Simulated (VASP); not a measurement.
## A VASP 6.6.1 single-point calculation on LaAs

INCAR

```
LWAVE = .FALSE.
NSW = 0
NELM = 85
LASPH = .TRUE.
SIGMA = 0.01
GGA = PS
IBRION = -1
LCHARG = .FALSE.
ISIF = 2
EDIFF = 1E-7
NBANDS = 15
ENCUT = 450
ISMEAR = 0
PREC = Accurate
LREAL = .FALSE.
```

KPOINTS

```
KPOINTS created by Atomic Simulation Environment
0
Gamma
6 6 6
0 0 0
```

POSCAR

```
La As
 1.0000000000000000
    -0.0000000000000000    3.4001315533467720    3.4001315533467720
     3.4001315533467720    0.0000000000000000    3.4001315533467720
     3.4001315533467720    3.4001315533467720    0.0000000000000000
 La  As
   1   1
Cartesian
  0.0000000000000000  0.0000000000000000 -0.0000000000000000
  1.7000657766733860  1.7000657766733860  1.7000657766733860
```

The recommended PBE PAW datasets give the neutral cell 16 valence electrons.

Command

```
mpirun -np 1 vasp_std
```

Question: How does this run end, and what does it give?

Answer: It converged. Results: gap between bands v and c on the k mesh 1.38 eV; least direct gap on the k mesh 1.38 eV; pressure -1.5 GPa. Band v is the last that the valence electrons fill when counted band by band, and c is the next.

OSZICAR

```
N       E                     dE             d eps       ncg     rms          rms(c)
DAV:   1     0.137777410067E+03    0.13778E+03   -0.50983E+03   480   0.109E+03
DAV:   2     0.248174265931E+01   -0.13530E+03   -0.12431E+03   647   0.181E+02
DAV:   3    -0.123844064304E+02   -0.14866E+02   -0.14637E+02   668   0.103E+02
DAV:   4    -0.130964362604E+02   -0.71203E+00   -0.70975E+00   924   0.173E+01
DAV:   5    -0.131094715972E+02   -0.13035E-01   -0.13031E-01   628   0.244E+00    0.377E+00
DAV:   6    -0.124580811543E+02    0.65139E+00   -0.18125E+00   733   0.511E+00    0.209E+00
DAV:   7    -0.123800178114E+02    0.78063E-01   -0.29096E-01   827   0.238E+00    0.946E-01
DAV:   8    -0.123795827523E+02    0.43506E-03   -0.49179E-02   944   0.195E+00    0.254E-01
DAV:   9    -0.123802261293E+02   -0.64338E-03   -0.14770E-02   922   0.981E-01    0.123E-01
DAV:  10    -0.123801599139E+02    0.66215E-04   -0.20021E-03   725   0.225E-01    0.636E-02
DAV:  11    -0.123802934275E+02   -0.13351E-03   -0.62049E-04   887   0.157E-01    0.188E-02
DAV:  12    -0.123803002364E+02   -0.68089E-05   -0.36281E-05   848   0.388E-02    0.145E-02
DAV:  13    -0.123803083155E+02   -0.80791E-05   -0.47768E-05   676   0.458E-02    0.444E-03
DAV:  14    -0.123803106583E+02   -0.23428E-05   -0.17692E-05   925   0.208E-02    0.374E-03
DAV:  15    -0.123803110210E+02   -0.36274E-06   -0.12737E-06   805   0.657E-03    0.255E-03
DAV:  16    -0.123803112612E+02   -0.24021E-06   -0.75477E-07   838   0.422E-03    0.160E-03
DAV:  17    -0.123803112865E+02   -0.25259E-07   -0.30915E-07   578   0.356E-03
   1 F= -.12380311E+02 E0= -.12380311E+02  d E =-.172003E-15
```

On sound settings PBEsol gives a gap of 1.38 eV on its mesh and a pressure of -1.5 GPa for the intended cell.

Run time: the VASP run behind this (2 atoms in its input) took 40 s (wall time) on one MPI rank of Intel Xeon Platinum 8488C. The host was shared, so the time is rough.
